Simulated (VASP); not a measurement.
A convergence study with VASP on ZnS (zinc blende): a few settings are varied, all else stays as given below, so the limit is that of these other settings.

```
ZnS
1.0
    0.00000     2.70500     2.70500
    2.70500     0.00000     2.70500
    2.70500     2.70500     0.00000
Zn S
1 1
Direct
  0.00000   0.00000   0.00000
  0.25000   0.25000   0.25000
```

Calculation: LDA (Ceperley-Alder, Perdew-Zunger), VASP's LDA PAW potentials (set 64) (plane waves; VASP). The last row used: 550 eV cut-off, 15×15×15 Γ-centred mesh, second-order Methfessel-Paxton smearing of 0.40 eV, potentials Zn S.

Gaps are read on the run's mesh, which can miss a band edge.

```json
[
 {"setting": "ISMEAR = -1, SIGMA = 0.01, 4×4×4 mesh", "E (eV/atom)": "-4.0604", "pressure (GPa)": "-4.26", "gap on the mesh (eV)": "1.859", "irreducible k-points": "8"},
 {"setting": "ISMEAR = -1, SIGMA = 0.1, 4×4×4 mesh", "E (eV/atom)": "-4.0604", "pressure (GPa)": "-4.26", "gap on the mesh (eV)": "1.859", "irreducible k-points": "8"},
 {"setting": "ISMEAR = 0, SIGMA = 0.01, 4×4×4 mesh", "E (eV/atom)": "-4.0604", "pressure (GPa)": "-4.26", "gap on the mesh (eV)": "1.859", "irreducible k-points": "8"},
 {"setting": "ISMEAR = 0, SIGMA = 0.2, 4×4×4 mesh", "E (eV/atom)": "-4.0604", "pressure (GPa)": "-4.26", "gap on the mesh (eV)": "1.859", "irreducible k-points": "8"},
 {"setting": "ISMEAR = 1, SIGMA = 0.05, 4×4×4 mesh", "E (eV/atom)": "-4.0604", "pressure (GPa)": "-4.26", "gap on the mesh (eV)": "1.859", "irreducible k-points": "8"},
 {"setting": "ISMEAR = 1, SIGMA = 0.2, 4×4×4 mesh", "E (eV/atom)": "-4.0603", "pressure (GPa)": "-4.26", "gap on the mesh (eV)": "1.859", "irreducible k-points": "8"},
 {"setting": "ISMEAR = 2, SIGMA = 0.05, 4×4×4 mesh", "E (eV/atom)": "-4.0604", "pressure (GPa)": "-4.26", "gap on the mesh (eV)": "1.859", "irreducible k-points": "8"},
 {"setting": "ISMEAR = 2, SIGMA = 0.2, 4×4×4 mesh", "E (eV/atom)": "-4.0602", "pressure (GPa)": "-4.26", "gap on the mesh (eV)": "1.859", "irreducible k-points": "8"},
 {"setting": "ISMEAR = -1, SIGMA = 0.01, 9×9×9 mesh", "E (eV/atom)": "-4.0867", "pressure (GPa)": "-4.57", "gap on the mesh (eV)": "1.875", "irreducible k-points": "35"},
 {"setting": "ISMEAR = -1, SIGMA = 0.2, 9×9×9 mesh", "E (eV/atom)": "-4.0867", "pressure (GPa)": "-4.57", "gap on the mesh (eV)": "1.875", "irreducible k-points": "35"},
 {"setting": "ISMEAR = 0, SIGMA = 0.01, 9×9×9 mesh", "E (eV/atom)": "-4.0867", "pressure (GPa)": "-4.57", "gap on the mesh (eV)": "1.875", "irreducible k-points": "35"},
 {"setting": "ISMEAR = 0, SIGMA = 0.4, 9×9×9 mesh", "E (eV/atom)": "-4.0867", "pressure (GPa)": "-4.57", "gap on the mesh (eV)": "1.875", "irreducible k-points": "35"},
 {"setting": "ISMEAR = 1, SIGMA = 0.05, 9×9×9 mesh", "E (eV/atom)": "-4.0867", "pressure (GPa)": "-4.57", "gap on the mesh (eV)": "1.875", "irreducible k-points": "35"},
 {"setting": "ISMEAR = 1, SIGMA = 0.4, 9×9×9 mesh", "E (eV/atom)": "-4.0867", "pressure (GPa)": "-4.60", "gap on the mesh (eV)": "1.875", "irreducible k-points": "35"},
 {"setting": "ISMEAR = 2, SIGMA = 0.05, 9×9×9 mesh", "E (eV/atom)": "-4.0867", "pressure (GPa)": "-4.57", "gap on the mesh (eV)": "1.875", "irreducible k-points": "35"},
 {"setting": "ISMEAR = 2, SIGMA = 0.4, 9×9×9 mesh", "E (eV/atom)": "(withheld)", "pressure (GPa)": "-4.57", "gap on the mesh (eV)": "1.875", "irreducible k-points": "35"},
 {"setting": "ISMEAR = -1, SIGMA = 0.05, 15×15×15 mesh", "E (eV/atom)": "-4.0868", "pressure (GPa)": "-4.57", "gap on the mesh (eV)": "1.875", "irreducible k-points": "120"},
 {"setting": "ISMEAR = -1, SIGMA = 0.2, 15×15×15 mesh", "E (eV/atom)": "-4.0867", "pressure (GPa)": "-4.57", "gap on the mesh (eV)": "1.875", "irreducible k-points": "120"},
 {"setting": "ISMEAR = 0, SIGMA = 0.1, 15×15×15 mesh", "E (eV/atom)": "-4.0868", "pressure (GPa)": "-4.57", "gap on the mesh (eV)": "1.875", "irreducible k-points": "120"},
 {"setting": "ISMEAR = 0, SIGMA = 0.4, 15×15×15 mesh", "E (eV/atom)": "-4.0868", "pressure (GPa)": "-4.57", "gap on the mesh (eV)": "1.875", "irreducible k-points": "120"},
 {"setting": "ISMEAR = 1, SIGMA = 0.1, 15×15×15 mesh", "E (eV/atom)": "-4.0868", "pressure (GPa)": "-4.57", "gap on the mesh (eV)": "1.875", "irreducible k-points": "120"},
 {"setting": "ISMEAR = 1, SIGMA = 0.4, 15×15×15 mesh", "E (eV/atom)": "-4.0867", "pressure (GPa)": "-4.60", "gap on the mesh (eV)": "1.875", "irreducible k-points": "120"},
 {"setting": "ISMEAR = 2, SIGMA = 0.1, 15×15×15 mesh", "E (eV/atom)": "-4.0868", "pressure (GPa)": "-4.57", "gap on the mesh (eV)": "1.875", "irreducible k-points": "120"},
 {"setting": "ISMEAR = 2, SIGMA = 0.4, 15×15×15 mesh", "E (eV/atom)": "-4.0867", "pressure (GPa)": "(withheld)", "gap on the mesh (eV)": "1.875", "irreducible k-points": "120"}
]
```

### Question
Some entries are withheld; supply them.

### Answer

- ISMEAR = 2, SIGMA = 0.4, 9×9×9 mesh, E (eV/atom): -4.0865
- ISMEAR = 2, SIGMA = 0.4, 15×15×15 mesh, pressure (GPa): -4.58

Left out are rungs that failed or repeat a setting and relaxations that didn't move; long series are thinned to 24 rows.

The compound is ZnS in the zinc blende structure. The cell was not relaxed at this level.
